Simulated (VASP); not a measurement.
VASP input:

**KPOINTS**
```
Automatic mesh
0
Gamma
5 5 5
0 0 0
```

POSCAR:
```
PbTe
1
    0.0000000000     3.2946000000     3.2946000000
    3.2946000000     0.0000000000     3.2946000000
    3.2946000000     3.2946000000     0.0000000000
Te Pb
1 1
Selective dynamics
Direct
  0.4893765556   0.5106234444   0.5257997936 F F F
  0.0000000000   0.0000000000   0.0000000000 F F F
```

### INCAR
```
SYSTEM = PbTe
PREC = Accurate
ENCUT = 400
EDIFF = 1E-6
NELM = 100
ALGO = Normal
LREAL = .FALSE.
LASPH = .TRUE.
ISMEAR = 0
SIGMA = 0.05
GGA = PE
LMAXMIX = 4
LWAVE = .FALSE.
LCHARG = .FALSE.
ISIF = 2
IBRION = 2
NSW = 40
EDIFFG = -0.01
```

POTCAR, in this order: Te Pb_d (PBE.64 set). Program: vasp_std.

Problem. Does this input run properly? What does VASP do?

Solution. There is a fault: selective dynamics freezes every atom. The run ends without an error. Against the sound run, the energy per atom (σ→0) hardly moves; the pressure hardly moves; the band gap stays essentially unchanged.

**standard output**
```
 POSCAR found type information on POSCAR TePb
 POSCAR found :  2 types and       2 ions
 Reading from existing POTCAR
 Reading from existing POTCAR
 LDA part: xc-table for (Slater+PW92), standard interpolation
 POSCAR, INCAR and KPOINTS ok, starting setup
 WAVECAR not read
 entering main loop
       N       E                     dE             d eps       ncg     rms          rms(c)
DAV:   1     0.144568361159E+03    0.14457E+03   -0.80626E+03  1092   0.112E+03
DAV:   2     0.222528883127E+01   -0.14234E+03   -0.13981E+03  1206   0.310E+02
DAV:   3    -0.742945068362E+01   -0.96547E+01   -0.95444E+01  1434   0.898E+01
DAV:   4    -0.766143026078E+01   -0.23198E+00   -0.23193E+00  1334   0.182E+01
DAV:   5    -0.766894241257E+01   -0.75122E-02   -0.75121E-02  1442   0.258E+00    0.305E+00
DAV:   6    -0.752541454688E+01    0.14353E+00   -0.35920E-01  1442   0.456E+00    0.189E+00
DAV:   7    -0.752208472778E+01    0.33298E-02   -0.95555E-02  1330   0.168E+00    0.907E-01
DAV:   8    -0.752423224887E+01   -0.21475E-02   -0.10580E-02  1158   0.119E+00    0.141E-01
DAV:   9    -0.752414926733E+01    0.82982E-04   -0.14548E-03  1620   0.408E-01    0.556E-02
DAV:  10    -0.752419806487E+01   -0.48798E-04   -0.15920E-04  1146   0.966E-02    0.228E-02
DAV:  11    -0.752420724911E+01   -0.91842E-05   -0.29861E-05  1290   0.462E-02    0.106E-02
DAV:  12    -0.752420745154E+01   -0.20243E-06   -0.15052E-06  1062   0.138E-02
   1 F= -.75242075E+01 E0= -.75242075E+01  d E =-.752421E+01
 reached required accuracy - stopping structural energy minimisation
```

OUTCAR:
```
------------------------ aborting loop because EDIFF is reached ----------------------------------------
  FORCE on cell =-STRESS in cart. coord.  units (eV):
  Direction    XX          YY          ZZ          XY          YZ          ZX
  --------------------------------------------------------------------------------------
  Total        0.0098765     -0.1531575     -0.1873114      0.0230172      0.0000000      0.0000000
  in kB        0.2212456     -3.4309205     -4.1960123      0.5156139      0.0000000      0.0000000
  external PRESSURE =      -2.4685624 kB  Pullay stress =       0.0000000 kB
  volume of cell :       71.52
      direct lattice vectors                 reciprocal lattice vectors
     0.000000000  3.294600000  3.294600000    -0.151763492  0.151763492  0.151763492
     3.294600000  0.000000000  3.294600000     0.151763492 -0.151763492  0.151763492
     3.294600000  3.294600000  0.000000000     0.151763492  0.151763492 -0.151763492
  FREE ENERGIE OF THE ION-ELECTRON SYSTEM (eV)
  ---------------------------------------------------
  free  energy   TOTEN  =        -7.5242074515 eV

  energy  without entropy=       -7.5242074515  energy(sigma->0) =       -7.52420745

 reached required accuracy - stopping structural energy minimisation
```
(Selected blocks of OUTCAR.)

To mend it, correct POSCAR.
File POSCAR:
```
PbTe
1
    0.0000000000     3.2946000000     3.2946000000
    3.2946000000     0.0000000000     3.2946000000
    3.2946000000     3.2946000000     0.0000000000
Te Pb
1 1
Direct
  0.4893765556   0.5106234444   0.5257997936
  0.0000000000   0.0000000000   0.0000000000
```
The mended run (PBE GGA, plane waves, VASP's PBE PAW potentials (set 64)) converges, and its OSZICAR ends with
```
   1 F= -.75242074E+01 E0= -.75242074E+01  d E =-.752421E+01
```

The compound is PbTe in the rock salt structure. The cell was not relaxed at this level, atoms are displaced from their ideal sites.
